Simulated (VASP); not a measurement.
Here is the system:

```xyz
1
Lattice="-1.6527 1.7023 1.7023 1.6527 -1.7023 1.7023 1.6527 1.7023 -1.7023" Properties=species:S:1:pos:R:3 pbc="T T T"
Nb     0.0000     0.0000     0.0000
```

These are PBE GGA, VASP's PBE PAW potentials (set 64) (plane waves; VASP) values and carry that method's errors. Run with 480 eV cut-off, 14×14×14 Γ-centred mesh, first-order Methfessel-Paxton smearing of 0.10 eV, potentials Nb_sv.

Task: Give the stress tensor in GPa (positive for a compressed cell).

Result: 
```
-6.43   0.00   0.00
 0.00  -9.41   0.00
 0.00   0.00  -9.41
```
The pressure is its mean diagonal, -8.41 GPa.

The compound is Nb in the bcc structure. This cell was strained or had an atom moved on purpose.
